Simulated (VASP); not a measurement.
Calculation: PBE GGA, VASP's PBE PAW potentials (set 64) (plane waves; VASP 6.6.1).

The input files of a VASP run:

File POSCAR:
```
BN
1
    1.2512560000    -2.1855070000     0.0000000000
    1.2512560000     2.1855070000     0.0000000000
    0.0000000000     0.0000000000     6.8481600000
B N
2 2
Direct
  0.3333330000   0.6666670000   0.2500000000
  0.6666670000   0.3333330000   0.7500000000
  0.6666670000   0.3333330000   0.2500000000
  0.3630300000   0.6963640000   0.7500000000
```

### INCAR
```
SYSTEM = BN
PREC = Accurate; ENCUT = 520; LREAL = .FALSE.
LASPH = .TRUE.
EDIFF = 1E-6; NELM = 100; ALGO = Normal
ISMEAR = 0; SIGMA = 0.05
GGA = PE
ISIF = 2
LWAVE = .FALSE.; LCHARG = .FALSE.
```

**KPOINTS**
```
Automatic
0
gamma
  9 9 3
```

POTCAR, in this order: B N (PBE.64 set). Program: vasp_std.

What will the output report for the number of irreducible k-points (NKPTS), number of bands (NBANDS), largest plane-wave count, number of space-group operations, FFT grid (NGX, NGY, NGZ)?

| Quantity | Value |
|---|---|
| number of irreducible k-points (NKPTS) | 82 |
| number of bands (NBANDS) | 12 |
| largest plane-wave count | 1024 |
| number of space-group operations | 2 |
| FFT grid (NGX, NGY, NGZ) | 20 × 20 × 54 |

The compound is hexagonal BN, distorted on purpose: the cell is slightly sheared and one N atom is displaced within its layer, which lowers the space group to Pm. The cell was not relaxed at this level.
